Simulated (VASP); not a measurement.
CdS (wurtzite) is relaxed at rising pressure, each step from the one before. Symmetry mostly holds the structure type, and other phases were not tried. The mesh follows the cell, and a change of mesh leaves a small step in the series.

Consider the following.

```cif
data_Cd2S2
_chemical_formula_sum 'Cd2 S2'
_space_group_name_H-M_alt 'P 1'
_space_group_IT_number 1
_cell_length_a 4.13445
_cell_length_b 4.13445
_cell_length_c 6.71842
_cell_angle_alpha 90.000
_cell_angle_beta 90.000
_cell_angle_gamma 120.000
loop_
_space_group_symop_operation_xyz
  'x, y, z'
loop_
_atom_site_label
_atom_site_type_symbol
_atom_site_fract_x
_atom_site_fract_y
_atom_site_fract_z
_atom_site_occupancy
Cd1 Cd 0.66667 0.33333 0.50004 1
Cd2 Cd 0.33333 0.66667 0.00004 1
S1 S 0.66667 0.33333 0.87696 1
S2 S 0.33333 0.66667 0.37696 1
```

Calculation: PBEsol GGA, VASP's PBE PAW potentials (set 64) (plane waves; VASP). Numerical set-up: 500 eV cut-off, 6×6×4 Γ-centred mesh, Gaussian smearing of 0.050 eV (at 45 GPa first-order Methfessel–Paxton smearing of 0.1 eV), potentials Cd S.

```tsv
P (GPa)	V (Å³/atom)	H − H(0) (eV/atom)	space group	k-mesh
0	24.86	0.000	P6_3mc	6×6×4
5	23.20	0.749	P6_3mc	6×6×4
10	22.00	1.452	P6_3mc	7×7×4
20	20.28	2.768	P6_3mc	7×7×4
30	18.68	3.981	P6_3mc	7×7×4
45	16.77	5.632	P6_3mc	11×11×5
```

Pressures at which the relaxation failed are left out. Between 20 and 30 GPa the cell distorts strongly within the same space group: c grows from 6.28 to 6.75 Å while a shrinks, so the last two rows are no longer ordinary wurtzite.
